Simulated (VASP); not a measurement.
Li2Se (antifluorite), at 0.96 of the tabulated volume:

```
CELL_PARAMETERS angstrom
      0.00000     2.95945     2.95945
      2.95945     0.00000     2.95945
      2.95945     2.95945     0.00000
ATOMIC_POSITIONS crystal
  Li 0.25000 0.25000 0.25000
  Li 0.75000 0.75000 0.75000
  Se 0.00000 0.00000 0.00000
```

The lowest empty band near X, direction along the valley's axis, from PBE with spin-orbit coupling in VASP (PAW); its two spin partners are averaged. The gap over the points computed is 2.81 eV, and the next band on that side lies 3.36 eV away at the edge.

Numerical set-up: 520 eV cut-off, 7×7×7 Γ-centred mesh, Gaussian smearing of 0.050 eV, potentials Li_sv Se.

| distance from the edge in k (1/Å) | distance in energy (meV) |
|---|---|
| 0.025 | 3.8 |
| 0.035 | 7.6 |
| 0.050 | 15.4 |
| 0.070 | 30.2 |

**Question.** Fit E(1 + αE) = ħ²k²/2m* (ħ²/2m0 = 3.810 eV Å²) and predict the row at 0.095 1/Å.

**Answer.** The rows don't resolve α, so a parabola serves: the electron mass is m* = 0.618 m0, and so 55.6 meV. The run gave 55.6 meV, -0.0 meV from the fit.

Left out are points under 3 meV from the edge, since the levels carry 0.1 meV, and points farther than half the way to the next band.

The compound is Li2Se in the antifluorite structure. The cell was not relaxed at this level.
